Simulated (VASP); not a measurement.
Data:

```yaml
crystal:
  lattice:
    - [0.00000, 2.29114, 2.29114]
    - [2.29114, 0.00000, 2.29114]
    - [2.29114, 2.29114, 0.00000]
  atoms:
    - { symbol: Li, position: [0.25000, 0.25000, 0.25000] }
    - { symbol: Li, position: [0.75000, 0.75000, 0.75000] }
    - { symbol: O, position: [0.00000, 0.00000, 0.00000] }
```

Calculation: r2SCAN meta-GGA, VASP's PBE PAW potentials (set 64) (plane waves; VASP). Settings: 600 eV cut-off, 8×8×8 Γ-centred mesh, Gaussian smearing of 0.050 eV, potentials Li_sv O.

Each row applies one change to this cell, which was relaxed at other settings and keeps the small stress of the first row; at a fixed cut-off the stress holds a Pulay part, so it need not integrate to ΔE exactly. Stress is in GPa, positive when the cell is compressed; gaps are those on the k-mesh, and 0.00 means metallic.

| change | ΔE (meV/atom) | σxx | σyy | σzz | largest shear component, with its sign (GPa) | largest force (eV/Å) | gap (eV) |
|---|---|---|---|---|---|---|---|
| none | 0.0 | -0.76 | -0.76 | -0.76 | 0.00 | 0.000 | 5.72 |
| shear strain γ_xz = -2.0 % | 0.6 | -0.74 | -0.76 | -0.74 | 1.23 | 0.006 | 5.69 |
| isotropic strain of -3.0 % | 21.2 | 9.40 | 9.40 | 9.40 | 0.00 | 0.000 | 5.90 |
| isotropic strain of -4.0 % | [?] | [?] | [?] | [?] | [?] | [?] | [?] |
| atom 2 (Li) moved by 0.075 Å along x | [?] | [?] | [?] | [?] | [?] | [?] | [?] |
| uniaxial strain of +1.0 % along z | 0.5 | -1.03 | -1.03 | -2.99 | 0.00 | 0.000 | 5.68 |
| atom 2 (Li) moved by 0.200 Å along x | 36.5 | 1.44 | 0.19 | 0.19 | 1.02 | 1.098 | 5.53 |
| atom 2 (Li) moved by -0.100 Å along z | 9.1 | -0.51 | -0.51 | -0.20 | -0.46 | 0.534 | 5.62 |
| shear strain γ_xz = -0.5 % | 0.0 | -0.77 | -0.77 | -0.77 | 0.30 | 0.002 | 5.71 |

**Question.** What belongs in the gaps?

**Answer.** 
- isotropic strain of -4.0 %, ΔE (meV/atom): 38.4
- isotropic strain of -4.0 %, σxx: 13.79
- isotropic strain of -4.0 %, σyy: 13.79
- isotropic strain of -4.0 %, σzz: 13.79
- isotropic strain of -4.0 %, largest shear component, with its sign (GPa): 0.00
- isotropic strain of -4.0 %, largest force (eV/Å): 0.000
- isotropic strain of -4.0 %, gap (eV): 5.96
- atom 2 (Li) moved by 0.075 Å along x, ΔE (meV/atom): 4.9
- atom 2 (Li) moved by 0.075 Å along x, σxx: -0.46
- atom 2 (Li) moved by 0.075 Å along x, σyy: -0.62
- atom 2 (Li) moved by 0.075 Å along x, σzz: -0.62
- atom 2 (Li) moved by 0.075 Å along x, largest shear component, with its sign (GPa): 0.35
- atom 2 (Li) moved by 0.075 Å along x, largest force (eV/Å): 0.427
- atom 2 (Li) moved by 0.075 Å along x, gap (eV): 5.64

Failed runs are left out, and for metals the shear rows, which the mesh's noise covers.

The compound is Li2O in the antifluorite structure.
